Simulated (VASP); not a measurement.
Consider the following.

```yaml
crystal:
  lattice:
    - [1.61896, -2.80413, 0.00000]
    - [1.61896, 2.80413, 0.00000]
    - [0.00000, 0.00000, 5.22377]
  atoms:
    - { symbol: Zn, position: [0.66667, 0.33333, 0.50153] }
    - { symbol: Zn, position: [0.33333, 0.66667, 0.00153] }
    - { symbol: O, position: [0.66667, 0.33333, 0.88047] }
    - { symbol: O, position: [0.33333, 0.66667, 0.38047] }
```

Level of theory: PBEsol GGA, VASP's PBE PAW potentials (set 64) (plane waves; VASP). Numerical set-up: 600 eV cut-off, 8×8×4 Γ-centred mesh, Gaussian smearing of 0.050 eV, potentials Zn O.

Each row applies one change to this cell, which was relaxed at other settings and keeps the small stress of the first row; at a fixed cut-off the stress holds a Pulay part, so it need not integrate to ΔE exactly. The atoms keep their fractional coordinates under strain and are not relaxed, so the response is that of clamped ions, stiffer than with relaxed ones. Stress is in GPa, positive when the cell is compressed.

| change | ΔE (meV/atom) | σxx | σyy | σzz | largest shear component, with its sign (GPa) |
|---|---|---|---|---|---|
| none | 0.0 | -0.20 | -0.20 | -0.05 | 0.00 |
| shear strain γ_xy = +2.0 % | 1.3 | -0.10 | -0.13 | -0.02 | -1.78 |
| biaxial strain of -1.5 % in the xy plane | 6.7 | 5.83 | 5.83 | 2.14 | 0.00 |
| biaxial strain of +1.0 % in the xz plane | 2.3 | -3.41 | -1.72 | -3.48 | 0.00 |
| biaxial strain of -3.0 % in the xz plane | 26.5 | 11.71 | 5.51 | 13.10 | 0.00 |

Failed runs are left out, and for metals the shear rows, which the mesh's noise covers.

The compound is ZnO in the wurtzite structure.
